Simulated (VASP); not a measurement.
```yaml
crystal:
  lattice:
    - [2.23000, -3.86247, 0.00000]
    - [2.23000, 3.86247, 0.00000]
    - [0.00000, 0.00000, 5.93000]
  atoms:
    - { symbol: Te, position: [0.00000, 0.26300, 0.66667] }
    - { symbol: Te, position: [0.73700, 0.73700, 0.00000] }
    - { symbol: Te, position: [0.26300, 0.00000, 0.33333] }
```

All values below come from G0W0 on PBE orbitals, VASP's PBE PAW potentials (set 64) (plane waves; VASP). Run with PREC = Normal, 350 eV cut-off, 4×4×4 Γ-centred mesh, Gaussian smearing of 0.010 eV, potentials Te_GW.

The mesh is coarse and the basis finite, so the quasiparticle values are not converged.

NBANDS = 192, ENCUTGW = 180 eV, NOMEGA = 64. The PBE levels (eV) that the step starts from are:

```tsv
state	KS energy	filling
k1 (0.00, 0.00, 0.00), band 6	3.10	2
k1 (0.00, 0.00, 0.00), band 7	4.24	2
k1 (0.00, 0.00, 0.00), band 8	4.24	2
k1 (0.00, 0.00, 0.00), band 9	5.16	2
k1 (0.00, 0.00, 0.00), band 10	6.93	0
k1 (0.00, 0.00, 0.00), band 11	6.93	0
k1 (0.00, 0.00, 0.00), band 12	7.57	0
k1 (0.00, 0.00, 0.00), band 13	10.88	0
k4 (0.25, 0.25, 0.00), band 6	2.64	2
k4 (0.25, 0.25, 0.00), band 7	3.29	2
k4 (0.25, 0.25, 0.00), band 8	3.63	2
k4 (0.25, 0.25, 0.00), band 9	3.74	2
k4 (0.25, 0.25, 0.00), band 10	8.11	0
k4 (0.25, 0.25, 0.00), band 11	8.50	0
k4 (0.25, 0.25, 0.00), band 12	8.71	0
k4 (0.25, 0.25, 0.00), band 13	10.36	0
```

Q: Give the quasiparticle energies and renormalisation factors Z.

A: 
| state | QP energy (eV) | Z |
|---|---|---|
| k1 (0.00, 0.00, 0.00), band 6 | 2.88 | 0.71 |
| k1 (0.00, 0.00, 0.00), band 7 | 3.94 | 0.70 |
| k1 (0.00, 0.00, 0.00), band 8 | 3.94 | 0.70 |
| k1 (0.00, 0.00, 0.00), band 9 | 4.83 | 0.72 |
| k1 (0.00, 0.00, 0.00), band 10 | 7.00 | 0.72 |
| k1 (0.00, 0.00, 0.00), band 11 | 7.00 | 0.72 |
| k1 (0.00, 0.00, 0.00), band 12 | 7.63 | 0.71 |
| k1 (0.00, 0.00, 0.00), band 13 | 10.74 | 0.75 |
| k4 (0.25, 0.25, 0.00), band 6 | 2.37 | 0.70 |
| k4 (0.25, 0.25, 0.00), band 7 | 3.01 | 0.70 |
| k4 (0.25, 0.25, 0.00), band 8 | 3.37 | 0.71 |
| k4 (0.25, 0.25, 0.00), band 9 | 3.44 | 0.70 |
| k4 (0.25, 0.25, 0.00), band 10 | 8.14 | 0.71 |
| k4 (0.25, 0.25, 0.00), band 11 | 8.53 | 0.71 |
| k4 (0.25, 0.25, 0.00), band 12 | 8.75 | 0.71 |
| k4 (0.25, 0.25, 0.00), band 13 | 10.23 | 0.75 |
On the mesh the gap opens from 0.76 to 1.03 eV. Neither is the true gap of tellurium at its level: the mesh misses the H point, near which the band edges lie, and spin–orbit coupling is left out.

The compound is Te in the trig structure. The cell was not relaxed at this level.
